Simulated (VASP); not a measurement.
## A VASP study of HfN2 (PBEsol): structure first, properties next

Wanted: the relaxed cell of HfN2 and its properties. The steps: relaxing cell and atoms (PBEsol), second relaxation, single point with fields (PBEsol), band structure (PBEsol), density of states (PBEsol), bands along the symmetry lines (TB-mBJ), bands along the symmetry lines (PBEsol + SOC), electric field gradients (PBEsol) and ionic relaxation at fixed cell (PBEsol), changed input. The cell is invented: it takes the structure of a Materials Project entry for WN2 (space group 187 there), with some of its atoms replaced by other elements, volume scaled by an estimate. It may not be a known or stable phase.

Main program and level: VASP 6.6.1; PBEsol; plane waves and PAW (Hf_pv, N), in the first sound run; inputs show where later runs differ.

## Step 1: Set-up

Before any relaxation, the start is as follows. The structure is hexagonal, space group P-6m2 (No. 187). The conventional cell has a = 2.730 Å, b = 2.730 Å, c = 3.652 Å, α = 90.00°, β = 90.00°, γ = 120.00°. Hf has 6 N at 1.96 Å nearest. Nearest to N lie 1 N at 1.33 Å and 3 Hf at 1.96 Å. It derives from WN2. it takes the structure of a Materials Project entry for WN2 (space group 187 there), with some of its atoms replaced by other elements, volume scaled by an estimate. Farther neighbours and most contacts between anions are not listed.

## Step 2: Relaxing cell and atoms (PBEsol)

Properties are meant for the cell that this level of theory prefers, so cell and atoms are relaxed first (ISIF = 3) until forces and stress are small; EDIFFG sets the threshold. PBEsol restores the gradient expansion of exchange and is tuned for the cells of solids.

INCAR reads:

```
SYSTEM = HfN2
PREC = Accurate
ENCUT = 520
EDIFF = 1E-06
NELM = 100
ISMEAR = 0
SIGMA = 0.05
LREAL = .FALSE.
ALGO = Normal
GGA = PS
LORBIT = 11
LWAVE = .FALSE.
LCHARG = .FALSE.
IBRION = 2
NSW = 60
ISIF = 3
EDIFFG = -0.01
```

POSCAR reads:

```
HfN2
1.0
    2.7304110000      0.0000000000      0.0000000000
   -1.3652060000      2.3646050000      0.0000000000
    0.0000000000      0.0000000000      3.6523070000
Hf N
1 2
Direct
    0.6666666700      0.3333333300      0.5000000000
    0.0000000000      0.0000000000      0.8182490400
    0.0000000000      0.0000000000      0.1817509600
```

KPOINTS reads:

```
Automatic mesh
0
Gamma
9 9 6
0 0 0
```

Potentials, in the order of the species: Hf_pv and N (PBE family, release 64).

On the command line:

```console
$ mpirun -np 1 vasp_std
```

The log of the run:

```text
[banner, memory and clock lines left out]
running    1 mpi-ranks, on    1 nodes
 distrk:  each k-point on    1 cores,    1 groups
 distr:  one band on    1 cores,    1 groups

 POSCAR found type information on POSCAR HfN
 POSCAR found :  2 types and       3 ions
|                                                                             |
|               ----> ADVICE to this user running VASP <----                  |
|                                                                             |
|     You enforced a specific xc type in the INCAR file but a different       |
|     [... a line on the potential file left out ...]
|     I HOPE YOU KNOW WHAT YOU ARE DOING!                                     |
|                                                                             |

 LDA part: xc-table for (Slater+PW92), standard interpolation
 POSCAR, INCAR and KPOINTS ok, starting setup
 FFT: planning ... GRIDC
 FFT: planning ... GRID_SOFT
 FFT: planning ... GRID
 WAVECAR not read
 entering main loop
       N       E                     dE             d eps       ncg     rms          rms(c)
DAV:   1     0.739991749817E+02    0.73999E+02   -0.11799E+04  1352   0.145E+03
DAV:   2    -0.265372613879E+02   -0.10054E+03   -0.98585E+02  1662   0.325E+02
DAV:   3    -0.292485384043E+02   -0.27113E+01   -0.27066E+01  1782   0.503E+01
DAV:   4    -0.292617013159E+02   -0.13163E-01   -0.13161E-01  1620   0.373E+00
DAV:   5    -0.292618228589E+02   -0.12154E-03   -0.12154E-03  1800   0.311E-01    0.116E+02
DAV:   6    -0.260560183294E+02    0.32058E+01   -0.16398E+01  1704   0.276E+01    0.803E+01
DAV:   7    -0.260573524419E+02   -0.13341E-02   -0.48781E+00  1650   0.156E+01    0.105E+01
DAV:   8    -0.257437243121E+02    0.31363E+00   -0.16586E+00  1590   0.861E+00    0.130E+00
DAV:   9    -0.257316791224E+02    0.12045E-01   -0.67187E-02  1638   0.222E+00    0.177E+00
DAV:  10    -0.257311858125E+02    0.49331E-03   -0.40844E-03  1746   0.538E-01    0.155E-01
DAV:  11    -0.257311763177E+02    0.94948E-05   -0.20989E-04  1590   0.128E-01    0.232E-01
DAV:  12    -0.257311810804E+02   -0.47627E-05   -0.21282E-05  1758   0.385E-02    0.347E-02
DAV:  13    -0.257311770206E+02    0.40598E-05   -0.20771E-05  1764   0.287E-02    0.657E-03
DAV:  14    -0.257311772372E+02   -0.21655E-06   -0.37450E-07   834   0.621E-03
   1 F= -.25731177E+02 E0= -.25729580E+02  d E =-.257312E+02
 curvature:   0.00 expect dE= 0.000E+00 dE for cont linesearch  0.000E+00
 trial: gam= 0.00000 g(F)=  0.153E+01 g(S)=  0.305E+02 ort = 0.000E+00 (trialstep = 0.100E+01)
 search vector abs. value=  0.320E+02
 bond charge predicted
       N       E                     dE             d eps       ncg     rms          rms(c)
DAV:   1    -0.781866686444E+02   -0.52455E+02   -0.19407E+03  1344   0.347E+02    0.111E+02
DAV:   2    -0.426132157226E+02    0.35573E+02   -0.19789E+02  1392   0.897E+01    0.753E+01
DAV:   3    -0.346801654720E+02    0.79331E+01   -0.26806E+02  2018   0.553E+01    0.365E+01
DAV:   4    -0.217251310253E+02    0.12955E+02   -0.74530E+01  1882   0.411E+01    0.160E+01
DAV:   5    -0.214129602753E+02    0.31217E+00   -0.91644E+00  1892   0.153E+01    0.634E+00
DAV:   6    -0.213033989537E+02    0.10956E+00   -0.60883E-01  1790   0.411E+00    0.196E+00
DAV:   7    -0.212927551305E+02    0.10644E-01   -0.54764E-02  1800   0.142E+00    0.858E-01
DAV:   8    -0.212925542679E+02    0.20086E-03   -0.18150E-02  1782   0.602E-01    0.219E-01
DAV:   9    -0.212922613244E+02    0.29294E-03   -0.53179E-03  1804   0.278E-01    0.810E-02
DAV:  10    -0.212922794066E+02   -0.18082E-04   -0.30147E-04  1708   0.756E-02    0.312E-02
DAV:  11    -0.212922712634E+02    0.81431E-05   -0.37492E-05  1680   0.359E-02    0.117E-02
DAV:  12    -0.212922722688E+02   -0.10053E-05   -0.41259E-06  1410   0.120E-02    0.446E-03
DAV:  13    -0.212922732079E+02   -0.93908E-06   -0.17250E-06  1164   0.639E-03
   2 F= -.21292273E+02 E0= -.21287777E+02  d E =0.443890E+01
[... from here on, the cycles between the ionic steps are left out ...]
   3 F= -.29265104E+02 E0= -.29264024E+02  d E =-.353393E+01
   4 F= -.29396505E+02 E0= -.29395126E+02  d E =-.366533E+01
   5 F= -.29425289E+02 E0= -.29423819E+02  d E =-.369411E+01
   6 F= -.29307578E+02 E0= -.29307305E+02  d E =0.117710E+00
   7 F= -.29811230E+02 E0= -.29810518E+02  d E =-.385941E+00
   8 F= -.29958677E+02 E0= -.29957945E+02  d E =-.147447E+00
   9 F= -.30110310E+02 E0= -.30109583E+02  d E =-.299080E+00
  10 F= -.30107041E+02 E0= -.30106285E+02  d E =0.326902E-02
  11 F= -.30129988E+02 E0= -.30129336E+02  d E =-.196780E-01
  12 F= -.30129994E+02 E0= -.30129346E+02  d E =-.196839E-01
  13 F= -.30130189E+02 E0= -.30129545E+02  d E =-.194449E-03
  14 F= -.30130275E+02 E0= -.30129629E+02  d E =-.280614E-03
 curvature:  -0.21 expect dE=-0.146E-04 dE for cont linesearch -0.232E-09
 trial: gam= 0.05197 g(F)=  0.801E-07 g(S)=  0.708E-04 ort = 0.127E-05 (trialstep = 0.581E+00)
 search vector abs. value=  0.749E-04
 bond charge predicted
       N       E                     dE             d eps       ncg     rms          rms(c)
DAV:   1    -0.301303480233E+02   -0.72936E-04   -0.24009E-03  1344   0.446E-01    0.123E-01
DAV:   2    -0.301303021693E+02    0.45854E-04   -0.23286E-04  1782   0.971E-02    0.310E-02
DAV:   3    -0.301302942124E+02    0.79569E-05   -0.21160E-05  1614   0.324E-02    0.220E-02
DAV:   4    -0.301302908861E+02    0.33263E-05   -0.72189E-06  1644   0.226E-02    0.126E-02
DAV:   5    -0.301302908303E+02    0.55782E-07   -0.23868E-07   672   0.461E-03
  15 F= -.30130291E+02 E0= -.30129649E+02  d E =-.161005E-04
 trial-energy change:   -0.000016  1 .order   -0.000017   -0.000041    0.000008
 step:   0.4877(harm=  0.4877)  dis= 0.00010  next Energy=   -30.130292 (dE=-0.173E-04)
 reached required accuracy - stopping structural energy minimisation
```

Elapsed: 1.7 min, on 1 MPI rank of Intel Xeon Platinum 8488C (Sapphire Rapids), shared host; peak memory 0.15 GiB.

Lines that name or quote the potential files are left out of all logs, and their timing lines are given in words.

From OUTCAR (step 2):

```text
ion  position               nearest neighbor table
   1  0.667  0.333  0.500-   2 1.96   3 1.96   2 1.96   3 1.96   2 1.96   3 1.96
   2  0.000  0.000  0.818-   3 1.33   1 1.96   1 1.96   1 1.96
   3  0.000  0.000  0.182-   2 1.33   1 1.96   1 1.96   1 1.96

  LATTYP: Found a hexagonal cell.
 ALAT       =     2.7304110000
 C/A-ratio  =     1.3376400110

 Subroutine GETGRP returns: Found 12 space group operations
 (whereof 12 operations were pure point group operations)

The static configuration has the point symmetry D_3h.

 Found     48 irreducible k-points:

   k-points           NKPTS =     48   k-points in BZ     NKDIM =     48   number of bands    NBANDS=     14

   dimension x,y,z NGX =    20 NGY =   20 NGZ =   28
   dimension x,y,z NGXF=    40 NGYF=   40 NGZF=   56

   ENCUT  =  520.0 eV  38.22 Ry    6.18 a.u.   5.08  5.08  6.79*2*pi/ulx,y,z

   NELECT =      20.0000    total number of electrons

 k-points in reciprocal lattice and weights: Automatic mesh
   0.00000000  0.00000000  0.00000000       0.002
   0.11111111 -0.00000000  0.00000000       0.012
   0.22222222  0.00000000  0.00000000       0.012
   0.33333333  0.00000000  0.00000000       0.012
   0.44444444  0.00000000  0.00000000       0.012
   0.11111111  0.11111111  0.00000000       0.012
   0.22222222  0.11111111  0.00000000       0.025
   0.33333333  0.11111111  0.00000000       0.025
   0.44444444  0.11111111  0.00000000       0.012
[...]
0.33333333  0.22222222  0.50000000       0.025
   0.33333333  0.33333333  0.50000000       0.004

 average (electrostatic) potential at core
       1 -35.7633       2 -63.3054       3 -63.3054

 E-fermi :   5.9954

 k-point     1 :       0.0000    0.0000    0.0000
  band No.  band energies     occupation
    ...
      6      -3.2986      2.00000
      7       0.7439      2.00000
      8       0.7439      2.00000
      9       5.5199      2.00000
     10       5.5199      2.00000
     11       6.5041      0.00000
     12       9.3470      0.00000
     13       9.9600      0.00000
     14       9.9600      0.00000

 k-point     2 :       0.1111   -0.0000    0.0000
  band No.  band energies     occupation
    ...
      6      -3.1209      2.00000
      7       0.3302      2.00000
      8       0.8410      2.00000
      9       5.3080      2.00000
     10       5.4911      2.00000
     11       6.6047      0.00000
     12       8.7752      0.00000
     13      10.0605      0.00000
     14      11.2315      0.00000

 k-point     3 :       0.2222    0.0000    0.0000
  band No.  band energies     occupation
    ...
      6      -2.7114      2.00000
      7      -0.4557      2.00000
      8       1.0712      2.00000
      9       4.8602      2.00000
     10       5.3718      2.00000
     11       6.2516      0.00000
     12       9.1736      0.00000
     13      10.4269      0.00000
     14      12.2921      0.00000

  Total       -0.0078798     -0.0078798      0.0108420      0.0000000      0.0000000      0.0000000
  in kB       -0.3782427     -0.3782426      0.5204329      0.0000001      0.0000000      0.0000000
  external PRESSURE =      -0.0786842 kB  Pullay stress =       0.0000000 kB

  energy-cutoff  :      520.00
  volume of cell :       33.38
      direct lattice vectors                 reciprocal lattice vectors
     3.197434423 -0.000000105 -0.000000000     0.312750752  0.180566833 -0.000000000
    -1.598717888  2.769059046 -0.000000000     0.000000012  0.361133512  0.000000000
     0.000000000 -0.000000000  3.769832381     0.000000000  0.000000000  0.265263783

 POSITION                                       TOTAL-FORCE (eV/Angst)
 -----------------------------------------------------------------------------------
      1.59872      0.92302      1.88492        -0.000000      0.000000     -0.000000
      0.00000     -0.00000      3.06496        -0.000000      0.000000     -0.006564
      0.00000     -0.00000      0.70487         0.000000     -0.000000      0.006564
 -----------------------------------------------------------------------------------
    total drift:                               -0.000026      0.000015      0.000000

  FREE ENERGIE OF THE ION-ELECTRON SYSTEM (eV)
  ---------------------------------------------------
  free  energy   TOTEN  =       -30.1302908303 eV

  energy  without entropy=      -30.1290067294  energy(sigma->0) =      -30.12964878

 reached required accuracy - stopping structural energy minimisation

 total charge
# of ion       s       p       d       tot
------------------------------------------
    1        0.337   6.668   1.706   8.711
    2        1.242   2.488   0.000   3.730
    3        1.242   2.488   0.000   3.730
--------------------------------------------------
tot          2.821  11.643   1.706  16.171

[... 3 further parts left out ...]
```

CONTCAR:

```
HfN2
   1.00000000000000
     3.1974344227599656   -0.0000001050710413   -0.0000000000000000
    -1.5987178878967125    2.7690590463084299   -0.0000000000000000
     0.0000000000000000   -0.0000000000000000    3.7698323808198957
  Hf              N
     1     2
Direct
     0.6666666699999979    0.3333333300000021    0.5000000000000000
     0.0000000000000000    0.0000000000000000    0.8130225613233132
     0.0000000000000000    0.0000000000000000    0.1869774386766868
```

The k-mesh is coarse for a metal. Harder data sets than Hf_pv exist (the GW ones), and pressures, volumes and forces can shift noticeably with them. The PAW data sets were made with PBE, which is usual practice but a small mismatch for other functionals. After so large a change of volume the plane waves of the start cell no longer fit, so the final stress carries a basis-set error. The run keeps the 12 symmetry operations of its start, so it cannot find a distortion of lower symmetry.

Step by step:

| step | energy less that of the first step (eV) | largest force (eV/Å) | pressure (GPa) | volume (Å³) |
| --- | --- | --- | --- | --- |
| 1 | 0.0000 | 3.9854 | 169.00 | 23.58 |
| 2 | 4.4389 | 1.1610 | -44.99 | 64.53 |
| 3 | -3.5339 | 5.4625 | -9.20 | 35.12 |
| 4 | -3.6653 | 5.3329 | 0.51 | 33.55 |
| 5 | -3.6941 | 5.2084 | 7.99 | 32.54 |
| 6 | -3.5764 | 1.5551 | -24.09 | 37.80 |
| 7 | -4.0801 | 0.2475 | -11.86 | 34.55 |
| 8 | -4.2275 | 2.0507 | 3.80 | 33.19 |
| 9 | -4.3791 | 0.8149 | -3.03 | 33.77 |
| 10 | -4.3759 | 1.2193 | 2.57 | 33.13 |
| 11 | -4.3988 | 0.0309 | -0.65 | 33.45 |
| 12 | -4.3988 | 0.0518 | -0.60 | 33.44 |
| 13 | -4.3990 | 0.0271 | 0.49 | 33.32 |
| 14 | -4.3991 | 0.0009 | 0.11 | 33.36 |
| 15 | -4.3991 | 0.0066 | -0.01 | 33.38 |

| cell as run | before | after | change |
| --- | --- | --- | --- |
| a (Å) | 2.730 | 3.197 | +17.1 % |
| b (Å) | 2.730 | 3.197 | +17.1 % |
| c (Å) | 3.652 | 3.770 | +3.2 % |
| volume (Å³/atom) | 7.86 | 11.13 | +41.5 % |

The atoms that moved most (Å, as changes of fractional coordinates times the final cell):

| atom | dx | dy | dz | length |
| --- | --- | --- | --- | --- |
| N2 | 0.000 | 0.000 | -0.020 | 0.020 |
| N3 | 0.000 | 0.000 | 0.020 | 0.020 |

The relaxed structure:

```xyz
3
Lattice="3.1974 0.0000 0.0000 -1.5987 2.7691 0.0000 0.0000 0.0000 3.7698" Properties=species:S:1:pos:R:3 pbc="T T T"
Hf    1.5987    0.9230    1.8849
N     0.0000    0.0000    3.0650
N     0.0000    0.0000    0.7049
```

This step gave:

```
electrons                       : 20
bands                           : 14
irreducible k-points            : 48
symmetry operations             : 12
free energy (TOTEN)             : -30.13 eV
energy at zero smearing         : -30.13 eV
Fermi energy                    : 5.995 eV
pressure                        : -0.007868 GPa
metallic                        : yes
SCF cycles over all ionic steps : 130
```

It ends with a largest force of 0.007 eV/Å and a pressure of -0.01 GPa.

[end of part 1 of 6]

[Lines on the potential files, build, host, timing and source positions are cut from VASP's logs without a mark.]

[Logs are printed without paths, hosts, clocks, repeated set-up lines and the standing remarks that a program may print on its own settings, such as how far it seeks lower states.]

[Hosts, paths, dates, database ids (printed as entryN), source tags and the programs' standing remarks are cut or masked in the printed files.]

[A measured line is paired with the nearest computed mode of its activity, which favours agreement.]

[In band tables of VASP the shares of atoms and orbitals are scaled to a sum of 1 inside the atoms' spheres.]
